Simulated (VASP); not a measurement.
# Ca (P6_3/mmc) in VASP: further runs

Ca is run at these levels: PBEsol; tasks: relaxation of cell and atoms.

Program: VASP 6.6.1. These are calculated values, not measurements. Logs are shortened: lines on timing, memory, paths and dates and some standing lists are left out, and cuts for length are marked.

## 1. The cell of the first run

The structure is hexagonal, space group P6_3/mmc (No. 194). Conventional cell: a = 3.703 Å, b = 3.703 Å, c = 12.035 Å, α = 90.00°, β = 90.00°, γ = 120.00°. Within 4.8 Å of Ca (site symmetry -3m) lie 12 Ca at 3.69 to 3.70 Å. Within 4.8 Å of Ca (site symmetry -6m2) lie 12 Ca at 3.69 to 3.70 Å.

This isn't the form of Ca at room conditions, which is fcc.

## 2. Relaxation of cell and atoms, PBEsol, target pressure 2.8 GPa, at which the enthalpy is minimised

Contents of INCAR:

```
PREC     = Accurate       # precision mode
ENCUT    = 600            # plane-wave cutoff, eV
EDIFF    = 1E-6           # SCF threshold, eV
ISMEAR   = -1             # smearing method
SIGMA    = 0.1            # smearing width, eV
LREAL    = False          # projectors in reciprocal space
LASPH    = True           # aspherical terms in the spheres
NELM     = 80             # most SCF steps
ALGO     = Normal         # electronic algorithm
ISIF     = 3              # what is computed and relaxed
LWAVE    = False          # write WAVECAR
LCHARG   = False          # write CHGCAR
GGA      = PS             # functional
IBRION   = 2              # ionic algorithm
NSW      = 60             # ionic steps
EDIFFG   = -0.005         # ionic threshold
PSTRESS  = 28.0
```

Contents of KPOINTS:

```
regular mesh
0
Gamma
  10 10 3
```

Contents of POSCAR:

```
Ca
1.0
    3.7030729242      0.0000000000      0.0000000000
   -1.8515364621      3.2069552244      0.0000000000
    0.0000000000      0.0000000000     12.0349870035
Ca
4
Direct
    0.0000000000      0.0000000000      0.0000000000
    0.0000000000      0.0000000000      0.5000000000
    0.3333333333      0.6666666667      0.2500000000
    0.6666666667      0.3333333333      0.7500000000
```

Potentials or basis: VASP PAW PBE potentials, release 64 (Ca_sv).

Command:

```
$ cat potpaw_PBE.64/Ca_sv/POTCAR > POTCAR
$ mpirun -np 1 vasp_std > vasp.out
```

OUTCAR:

```text
PREC = Accurate
   ENCUT = 600
   EDIFF = 1E-6
   ISMEAR = -1
   LREAL = False
   LASPH = True
   NELM = 80
   ISIF = 3
   GGA = PS
   IBRION = 2
   NSW = 60
   EDIFFG = -0.005
   PSTRESS = 28.0

 ion  position               nearest neighbor table
   1  0.000  0.000  0.000-
   2  0.000  0.000  0.500-
   3  0.333  0.667  0.250-
   4  0.667  0.333  0.750-

  LATTYP: Found a hexagonal cell.
 ALAT       =     3.7030729242
 C/A-ratio  =     3.2500000000

  Lattice vectors:

 A1 = (   3.7030729242,   0.0000000000,   0.0000000000)
 A2 = (  -1.8515364621,   3.2069552244,   0.0000000000)
 A3 = (   0.0000000000,   0.0000000000,  12.0349870035)

Analysis of symmetry for initial positions (statically):
=====================================================================
 Subroutine PRICEL returns:
 Original cell was already a primitive cell.

 Routine SETGRP: Setting up the symmetry group for a
 hexagonal supercell.

 Subroutine GETGRP returns: Found 24 space group operations
 (whereof 12 operations were pure point group operations)
 out of a pool of 24 trial point group operations.

The static configuration has the point symmetry D_3d.
 The point group associated with its full space group is D_6h.

Analysis of symmetry for dynamics (positions and initial velocities):
=====================================================================
 Subroutine PRICEL returns:
 Original cell was already a primitive cell.

 Routine SETGRP: Setting up the symmetry group for a
 hexagonal supercell.

 Subroutine GETGRP returns: Found 24 space group operations
 (whereof 12 operations were pure point group operations)
 out of a pool of 24 trial point group operations.

The dynamic configuration has the point symmetry D_3d.
 The point group associated with its full space group is D_6h.

 Subroutine INISYM returns: Found 24 space group operations
 (whereof 12 operations are pure point group operations),
 and found     1 'primitive' translations

----------------------------------------------------------------------------------------

                                     Primitive cell

  volume of cell :     142.9226

  direct lattice vectors                    reciprocal lattice vectors
     3.703072924  0.000000000  0.000000000     0.270045992  0.155911126  0.000000000
    -1.851536462  3.206955224  0.000000000     0.000000000  0.311822252  0.000000000
     0.000000000  0.000000000 12.034987003     0.000000000  0.000000000  0.083091074

  length of vectors
     3.703072924  3.703072924 12.034987003     0.311822252  0.311822252  0.083091074

  position of ions in fractional coordinates (direct lattice)
     0.000000000  0.000000000  0.000000000
     0.000000000  0.000000000  0.500000000
     0.333333333  0.666666667  0.250000000
     0.666666667  0.333333333  0.750000000

  ion indices of the primitive-cell ions
   primitive index   ion index
                 1           1
                 2           2
                 3           3
                 4           4

----------------------------------------------------------------------------------------

 KPOINTS: regular mesh

Automatic generation of k-mesh.
 Grid dimensions read from file:
 generate k-points for:   10   10    3

 Generating k-lattice:

  Cartesian coordinates                     Fractional coordinates (reciprocal lattice)
     0.027004599  0.015591113  0.000000000     0.100000000  0.000000000  0.000000000
     0.000000000  0.031182225  0.000000000     0.000000000  0.100000000  0.000000000
     0.000000000  0.000000000  0.027697025     0.000000000  0.000000000  0.333333333

  Length of vectors
     0.031182225  0.031182225  0.027697025

  Shift w.r.t. Gamma in fractional coordinates (k-lattice)
     0.000000000  0.000000000  0.000000000

 Subroutine IBZKPT returns following result:
 ===========================================

 Found     28 irreducible k-points:

 Following reciprocal coordinates:
            Coordinates               Weight
  0.000000  0.000000  0.000000      1.000000
  0.100000 -0.000000  0.000000      6.000000
  0.200000 -0.000000  0.000000      6.000000
  0.300000  0.000000  0.000000      6.000000
  0.400000 -0.000000  0.000000      6.000000
  0.500000 -0.000000  0.000000      3.000000
[... 16 lines left out ...]
  0.300000  0.100000  0.333333     24.000000
  0.400000  0.100000  0.333333     24.000000
 [... further k-points ...]
   k-points           NKPTS =     28   k-points in BZ     NKDIM =     28   number of bands    NBANDS=     24
   number of dos      NEDOS =    301   number of ions     NIONS =      4
   total plane-waves  NPLWV =  86400
   dimension x,y,z NGX =    30 NGY =   30 NGZ =   96
   dimension x,y,z NGXF=    60 NGYF=   60 NGZF=  192
   ions per type =               4
   NGX,Y,Z   is equivalent  to a cutoff of  13.47, 13.47, 13.26 a.u.
   NGXF,Y,Z  is equivalent  to a cutoff of  26.94, 26.94, 26.52 a.u.
 SYSTEM =  unknown system
   PREC   = accura    normal or accurate (medium, high low for compatibility)
   ISTART =      0    job   : 0-new  1-cont  2-samecut
   ICHARG =      2    charge: 1-file 2-atom 10-const
   ISPIN  =      1    spin polarized calculation?
   LNONCOLLINEAR =      F non collinear calculations
   LSORBIT =      F    spin-orbit coupling
   LASPH  =      T    aspherical Exc in radial PAW
   ENCUT  =  600.0 eV  44.10 Ry    6.64 a.u.   7.40  7.40 24.04*2*pi/ulx,y,z
   NELM   =     80;   NELMIN=  2; NELMDL= -5     # of ELM steps
   EDIFF  = 0.1E-05   stopping-criterion for ELM
   LREAL  =      F    real-space projection
   EDIFFG = -.5E-02   stopping-criterion for IOM
   NSW    =     60    number of steps for IOM
   IBRION =      2    ionic relax: 0-MD 1-quasi-New 2-CG
   NFREE  =      1    steps in history (QN), initial steepest desc. (CG)
   ISIF   =      3    stress and relaxation
   ISYM   =      2    0-nonsym 1-usesym 2-fastsym
   POTIM  = 0.5000    time-step for ionic-motion
   TEBEG  =    0.0;   TEEND  =   0.0 temperature during run
   PSTRESS=   28.0 pullay stress
   NELECT =      40.0000    total number of electrons
   NUPDOWN=      -1.0000    fix difference up-down
   EMIN   =  10.00;   EMAX   =-10.00  energy-range for DOS
   EFERMI =   0.00;   METHOD = LEGACY
   ISMEAR =    -1;   SIGMA  =   0.10  broadening in eV -4-tet -1-fermi 0-gaus
   EFERMI_NEDOS =   21; number of points for ismear=-14 and -15
   IALGO  =     38    algorithm
   IMIX   =      4    mixing-type and parameters
     AMIX     =   0.40;   BMIX     =  1.00
     AMIX_MAG =   1.60;   BMIX_MAG =  1.00
  volume/ion in A,a.u.               =      35.73       241.12
  Fermi-wavevector in a.u.,A,eV,Ry     =   1.070848  2.023610 15.602016  1.146716
  Thomas-Fermi vector in A             =   2.206571
   LORBIT       =      0    0 simple, 1 ext, 2 COOP (PROOUT), +10 PAW based schemes
   GGA     = PS    functional components
   LHFCALC =     F    Hartree Fock is set to
   AEXX    =    0.0000 exact exchange contribution
   IVDW    =     0    specifies the selected vdW correction
   LEPSILON=     F    determine dielectric tensor
   LRPA    =     F    only Hartree local field effects (RPA)
 conjugate gradient relaxation of ions
 non-spin polarized calculation
  energy-cutoff  :      600.00
  volume of cell :      142.92
 maximum number of plane-waves:      4818
 NGX is ok and might be reduce to    30
   NGX = 15   NGY = 15   NGZ = 49

--------------------------------------- Ionic step        1  -------------------------------------------

 number of electron      39.9999994 magnetization

 Free energy of the ion-electron system (eV)
  ---------------------------------------------------
  ext. energy  EPLUGINS =         0.00000000
  ---------------------------------------------------
  free energy    TOTEN  =        -8.43772641 eV

  energy without entropy =       -8.27288310  energy(sigma->0) =       -8.35530476

------------------------ aborting loop because EDIFF is reached ----------------------------------------

  FORCE on cell =-STRESS in cart. coord.  units (eV):
  Direction    XX          YY          ZZ          XY          YZ          ZX
  --------------------------------------------------------------------------------------
  -------------------------------------------------------------------------------------
  Total        2.4478066      2.4478066      2.9564644      0.0000000     -0.0000000     -0.0000000
  in kB       27.4401768     27.4401768     33.1422849      0.0000000     -0.0000000     -0.0000000
  external PRESSURE =       1.3408795 kB  Pullay stress =      28.0000000 kB

 VOLUME and BASIS-vectors are now :
 -----------------------------------------------------------------------------
  energy-cutoff  :      600.00
  volume of cell :      142.92
      direct lattice vectors                 reciprocal lattice vectors
     3.703072924  0.000000000  0.000000000     0.270045992  0.155911126  0.000000000
    -1.851536462  3.206955224  0.000000000     0.000000000  0.311822252  0.000000000
     0.000000000  0.000000000 12.034987003     0.000000000  0.000000000  0.083091074
[... 130 lines left out ...]
  FREE ENERGIE OF THE ION-ELECTRON SYSTEM (eV)
  ---------------------------------------------------
  free  energy   TOTEN  =        -8.4618116421 eV

  energy  without entropy=       -8.3006112592  energy(sigma->0) =       -8.38121145

  enthalpy is  TOTEN    =        -5.9425831167 eV   P V=        2.5192285255

--------------------------------------- Ionic step        5  -------------------------------------------

 number of electron      39.9999999 magnetization

 Free energy of the ion-electron system (eV)
  ---------------------------------------------------
  ext. energy  EPLUGINS =         0.00000000
  ---------------------------------------------------
  free energy    TOTEN  =        -8.45449542 eV

  energy without entropy =       -8.29426197  energy(sigma->0) =       -8.37437869

 E-fermi :   2.5834     XC(G=0):  -8.3380

 val. band max:        2.5782736175   @ k =   0.3000   0.3000   0.3333
 cond. band min:       2.5934183769   @ k =   0.4000  -0.0000   0.0000
 fundamental gap:      0.0151447595
 Fermi energy:         2.5834167485

 k-point     1 :       0.0000    0.0000    0.0000
  band No.  band energies     occupation
      1     -38.8989      2.00000
      2     -38.8868      2.00000
      3     -38.8823      2.00000
      4     -38.8702      2.00000
      5     -20.1019      2.00000
      6     -19.9819      2.00000
[... 16 lines left out ...]
     23       4.0412      0.00000
     24       4.9937      0.00000
[... 598 lines left out ...]
      2     -38.8674      2.00000
      3     -38.8610      2.00000
      4     -38.8596      2.00000
      5     -20.0956      2.00000
      6     -20.0918      2.00000
[... 16 lines left out ...]
     23       3.0466      0.01928
     24       3.1382      0.00777

 [... further k-points ...]

------------------------ aborting loop because EDIFF is reached ----------------------------------------

  FORCE on cell =-STRESS in cart. coord.  units (eV):
  Direction    XX          YY          ZZ          XY          YZ          ZX
  --------------------------------------------------------------------------------------
  -------------------------------------------------------------------------------------
  Total        2.4930436      2.4930436      2.5000218      0.0000000     -0.0000000     -0.0000000
  in kB       27.7920859     27.7920859     27.8698776      0.0000000     -0.0000000     -0.0000000
  external PRESSURE =      -0.1819835 kB  Pullay stress =      28.0000000 kB

 VOLUME and BASIS-vectors are now :
 -----------------------------------------------------------------------------
  energy-cutoff  :      600.00
  volume of cell :      143.72
      direct lattice vectors                 reciprocal lattice vectors
     3.692264521 -0.000000000 -0.000000000     0.270836500  0.156367526  0.000000000
    -1.846132260  3.197594872  0.000000000     0.000000000  0.312735052  0.000000000
     0.000000000 -0.000000000 12.173152678     0.000000000 -0.000000000  0.082147988

 POSITION                                       TOTAL-FORCE (eV/Angst)
 -----------------------------------------------------------------------------------
      0.00000      0.00000      0.00000         0.000000     -0.000000     -0.000000
     -1.84613      3.19759      6.08658         0.000000     -0.000000     -0.000000
     -0.00000      2.13173      3.04329        -0.000000     -0.000000      0.000000
      1.84613      1.06586      9.12986        -0.000000      0.000000     -0.000000
 -----------------------------------------------------------------------------------
    total drift:                               -0.000000      0.000000      0.000000

  FREE ENERGIE OF THE ION-ELECTRON SYSTEM (eV)
  ---------------------------------------------------
  free  energy   TOTEN  =        -8.4544954185 eV

  energy  without entropy=       -8.2942619659  energy(sigma->0) =       -8.37437869

  enthalpy is  TOTEN    =        -5.9428012115 eV   P V=        2.5116942071

 reached required accuracy - stopping structural energy minimisation
```

Wall time 9.1 min (1 thread of Oxide Virtual Turin-like, shared host); peak memory 0.31 GiB.

What came out:

```yaml
Free_energy: -8.4545 eV
Relaxed_volume: 35.93 Å³/atom
Relaxed_cell: a = 3.692 Å, b = 3.692 Å, c = 12.173 Å, α = 90.00°, β = 90.00°, γ = 120.00°
Space_group_after_relaxing_to_0.1_Å: P6_3/mmc (No. 194)
Energy_change_on_relaxing_the_run_minimises_the_enthalpy: -4.2 meV/atom
Ionic_steps: 5
Pressure_after_relaxing: 2.8 GPa
Band_gap_on_the_k_mesh: zero (bands 20 and 21 overlap by 0.21 eV)
```

Step by step:
```tsv
step	energy change (eV)	largest force (eV/Å)	pressure (GPa)	volume (Å³)
1	0.0000	0.0000	2.93	142.92
2	-0.0128	0.0000	2.82	143.54
3	-0.0254	0.0000	2.70	144.23
4	-0.0241	0.0000	2.71	144.15
5	-0.0168	0.0000	2.78	143.72
```

Final structure:
```
Ca
1.0
     3.69226    0.00000    0.00000
    -1.84613    3.19759    0.00000
     0.00000    0.00000   12.17315
Ca
4
Direct
  0.00000 0.00000 0.00000
  0.00000 0.00000 0.50000
  0.33333 0.66667 0.25000
  0.66667 0.33333 0.75000
```

Levels at points of the mesh, in eV from the Fermi level:
| k point | band 17 | band 18 | band 19 | band 20 | band 21 | band 22 | band 23 | band 24 |
| --- | --- | --- | --- | --- | --- | --- | --- | --- |
| (0.00, 0.00, 0.00) | -4.34 | -3.20 | -3.19 | -1.13 | -0.06 | 1.44 | 1.46 | 2.41 |
| (0.50, 0.00, 0.00) | -1.11 | -0.81 | -0.80 | -0.64 | 0.04 | 0.26 | 0.37 | 0.40 |

Caveat: the cell is relaxed towards a set pressure, so the run minimises the enthalpy, not the energy; the highest band is partly filled, so the run has too few bands; the PAW data sets were made with another functional, which shifts forces and pressure a little.

## 3. Relaxation of cell and atoms, PBEsol, target pressure 2.8 GPa, at which the enthalpy is minimised

Contents of INCAR:

```
SYSTEM = Ca
ALGO = Normal
EDIFF = 1E-7
EDIFFG = -0.005
ENCUT = 600
GGA = PS
IBRION = 2
ISIF = 3
ISMEAR = -1
LASPH = .True.
LCHARG = .False.
LREAL = .False.
LWAVE = .False.
NELM = 60
NSW = 60
PREC = Accurate
PSTRESS = 28.0
SIGMA = 0.1
```

Contents of KPOINTS:

```
k-points
0
Gamma
  8 8 5
  0 0 0
```

Contents of POSCAR:

```
Ca
1.0
    4.8800836929      0.0000000000      0.0000000000
   -2.4400418465      4.2262764507      0.0000000000
    0.0000000000      0.0000000000      6.9297188440
Ca
4
Direct
    0.0000000000      0.0000000000      0.0000000000
    0.0000000000      0.0000000000      0.5000000000
    0.3333333333      0.6666666667      0.2500000000
    0.6666666667      0.3333333333      0.7500000000
```

Potentials or basis: VASP PAW PBE potentials, release 64 (Ca_sv).

Command:

```
$ cat potpaw_PBE.64/Ca_sv/POTCAR > POTCAR
$ mpirun -np 1 vasp_std > vasp.out
```

Wall time 68 min (1 thread of Oxide Virtual Turin-like, shared host); peak memory 0.33 GiB.

Results (log left out):

| Item | Value |
| --- | --- |
| Free energy | -8.3585 eV |
| Relaxed volume | 35.55 Å³/atom |
| Relaxed cell | a = 3.713 Å, b = 3.713 Å, c = 11.910 Å, α = 90.00°, β = 90.00°, γ = 120.00° |
| Space group after relaxing (to 0.1 Å) | P6_3/mmc (No. 194) |
| Energy change on relaxing (the run minimises the enthalpy) | -558.2 meV/atom |
| Ionic steps | 31 |
| Pressure after relaxing | 2.8 GPa |
| Band gap on the k mesh | zero (bands 20 and 21 overlap by 0.14 eV) |

The path:
```csv
step,energy change (eV),largest force (eV/Å),pressure (GPa),volume (Å³)
1,0.0000,0.0000,5.22,142.92
2,-0.3370,0.0000,3.36,154.32
3,-0.5052,0.0000,2.25,162.87
4,-0.4781,0.0000,2.45,161.25
5,-0.4917,0.0000,2.42,160.49
6,-0.5498,0.0000,2.35,157.85
7,-0.7648,0.0000,2.42,151.17
8,-1.3365,0.0000,4.94,133.10
9,3.6593,0.0000,26.54,85.58
10,-1.3936,0.0000,7.13,124.97
11,-0.1891,0.0000,15.66,103.72
12,-1.2192,0.0000,9.86,116.92
13,-1.0375,0.0000,11.31,113.19
14,-1.0398,0.0000,11.31,113.18
15,-1.0451,0.0000,11.32,113.16
16,-1.0490,0.0000,11.32,113.08
17,-1.0598,0.0000,11.25,113.24
18,-1.0918,0.0000,11.06,113.70
19,-1.1544,0.0000,10.68,114.62
20,-1.2741,0.0000,9.95,116.48
21,-1.4923,0.0000,8.57,120.26
22,-1.8481,0.0000,6.12,128.06
23,-2.2711,0.0000,2.29,144.67
24,-2.2309,0.0000,2.79,142.13
25,-2.2198,0.0000,2.91,141.51
26,-2.2202,0.0000,2.91,141.52
27,-2.2214,0.0000,2.91,141.56
28,-2.2229,0.0000,2.92,141.63
29,-2.2228,0.0000,2.92,141.62
30,-2.2283,0.0000,2.86,141.93
31,-2.2327,0.0000,2.81,142.18
```

Final structure:
```
CELL_PARAMETERS angstrom
3.71286 0.00000 0.00000
-1.85643 3.21543 0.00000
0.00000 0.00000 11.90955
ATOMIC_POSITIONS crystal
Ca 0.00000 0.00000 0.00000
Ca 0.00000 0.00000 0.50000
Ca 0.33333 0.66667 0.25000
Ca 0.66667 0.33333 0.75000
```

Levels at points of the mesh, in eV from the Fermi level:
| k point | band 16 | band 17 | band 18 | band 19 | band 20 | band 21 | band 22 | band 23 | band 24 |
| --- | --- | --- | --- | --- | --- | --- | --- | --- | --- |
| (0.00, 0.00, 0.00) | -22.41 | -4.34 | -3.15 | -3.15 | -1.06 | 0.10 | 1.55 | 1.57 | 2.37 |
| (0.50, 0.00, 0.00) | -22.45 | -1.13 | -0.83 | -0.82 | -0.66 | 0.04 | 0.25 | 0.35 | 0.44 |

Caveat: the cell is relaxed towards a set pressure, so the run minimises the enthalpy, not the energy; the highest band is partly filled, so the run has too few bands; a cell axis changed by over 15 % at a fixed basis, so the end point is rough; the PAW data sets were made with another functional, which shifts forces and pressure a little.

The gap in the log of VASP goes by the Fermi energy; the results here count the filled bands.